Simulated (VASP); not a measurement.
All values below come from optB88-vdW, VASP's PBE PAW potentials (set 64) (plane waves; VASP).

A VASP calculation is set up with these files.

### INCAR
```
! general
SYSTEM    =  C
PREC      =  Accurate
ENCUT     =  520
LREAL     =  .FALSE.
LASPH     =  .TRUE.
ICHARG    =  11

! electronic loop
EDIFF     =  1E-7
NELM      =  100
ALGO      =  Normal

! smearing
ISMEAR    =  0
SIGMA     =  0.05

! functional
GGA       =  BO
LUSE_VDW  =  .TRUE.
AGGAC     =  0.0
PARAM1    =  0.1833333333
PARAM2    =  0.22

! output
LWAVE     =  .FALSE.
LCHARG    =  .FALSE.
LORBIT    =  11
```

KPOINTS:
```
k-points along high-symmetry lines
10
Line-mode
Reciprocal
  0.000000   0.000000   0.000000 ! GAMMA
  0.000000   0.500000   0.000000 ! M

  0.000000   0.500000   0.000000 ! M
 -0.333333   0.666667   0.000000 ! K

 -0.333333   0.666667   0.000000 ! K
  0.000000   0.000000   0.000000 ! GAMMA

  0.000000   0.000000   0.000000 ! GAMMA
  0.000000   0.000000   0.500000 ! A

  0.000000   0.000000   0.500000 ! A
  0.000000   0.500000   0.500000 ! L

  0.000000   0.500000   0.500000 ! L
 -0.333333   0.666667   0.500000 ! H

 -0.333333   0.666667   0.500000 ! H
  0.000000   0.000000   0.500000 ! A

  0.000000   0.500000   0.500000 ! L
  0.000000   0.500000   0.000000 ! M

 -0.333333   0.666667   0.500000 ! H
 -0.333333   0.666667   0.000000 ! K
```

### POSCAR
```
C
1
    1.2331778240    -2.1359261492     0.0000000000
    1.2331778240     2.1359261492     0.0000000000
    0.0000000000     0.0000000000     6.7043607959
C
4
Direct
  0.0000000000   0.0000000000   0.2500000000
  0.0000000000   0.0000000000   0.7500000000
  0.3333330000   0.6666670000   0.2500000000
  0.6666670000   0.3333330000   0.7500000000
```

POTCAR, in this order: C (PBE.64 set). Program: vasp_std. Read from the step before: CHGCAR.

Output of the run:

File OSZICAR:
```
       N       E                     dE             d eps       ncg     rms          rms(c)
DAV:   1     0.543280333747E+02    0.54328E+02   -0.81945E+03  2160   0.122E+03
DAV:   2    -0.249135159654E+02   -0.79242E+02   -0.72119E+02  2972   0.216E+02
DAV:   3    -0.286500302958E+02   -0.37365E+01   -0.36908E+01  2740   0.478E+01
DAV:   4    -0.286980216877E+02   -0.47991E-01   -0.47947E-01  2724   0.586E+00
DAV:   5    -0.286989516375E+02   -0.92995E-03   -0.92934E-03  2716   0.752E-01
DAV:   6    -0.286989861641E+02   -0.34527E-04   -0.34525E-04  2764   0.122E-01
DAV:   7    -0.286989874285E+02   -0.12644E-05   -0.12648E-05  2676   0.196E-02
DAV:   8    -0.286989875052E+02   -0.76758E-07   -0.76440E-07  2300   0.361E-03
   1 F= -.28698988E+02 E0= -.28694007E+02  d E =-.996179E-02
```

OUTCAR:
```
 val. band max:        4.5287726347   @ k =  -0.3333   0.6667   0.2222

 cond. band min:       4.5348445675   @ k =  -0.3333   0.6667   0.2778



 k-point     1 :       0.0000    0.0000    0.0000
  band No.  band energies     occupation
      1     -15.0216      2.00000
      2     -14.7112      2.00000
      3      -3.9829      2.00000
      4      -1.9549      2.00000
      5       1.4169      2.00000
      6       1.4170      2.00000
      7       1.4355      2.00000
      8       1.4355      2.00000
      9       8.6243      0.00000
     10      12.8913      0.00000
     11      12.8986      0.00000
     12      12.9446      0.00000

 k-point     2 :       0.0000    0.0556    0.0000
  band No.  band energies     occupation
      1     -14.9483      2.00000
      2     -14.6393      2.00000
      3      -3.8935      2.00000
      4      -1.8715      2.00000
      5       1.1230      2.00000
      6       1.1490      2.00000
      7       1.2620      2.00000
      8       1.2858      2.00000
      9       8.7130      0.00000
     10      12.9306      0.00000
     11      13.0014      0.00000
     12      13.2322      0.00000

 k-point     3 :       0.0000    0.1111    0.0000
  band No.  band energies     occupation
      1     -14.7289      2.00000
      2     -14.4242      2.00000
      3      -3.6261      2.00000
      4      -1.6225      2.00000
      5       0.3154      2.00000
      6       0.3586      2.00000
      7       0.8518      2.00000
      8       0.8847      2.00000
      9       8.9796      0.00000
     10      12.9494      0.00000
     11      13.0611      0.00000
     12      14.1249      0.00000

 k-point     4 :       0.0000    0.1667    0.0000
  band No.  band energies     occupation
      1     -14.3645      2.00000
      2     -14.0667      2.00000
      3      -3.1834      2.00000
      4      -1.2121      2.00000
      5      -0.8466      2.00000
      6      -0.7817      2.00000
      7       0.3003      2.00000
...
```

The density is held fixed in this step, so its total energy and stress have no physical meaning.

The compound is C in the graphite structure. It was relaxed first. It is a semimetal with no gap: the two band edges printed above are only the sampled levels just below and just above the Fermi level on the line from H to K.
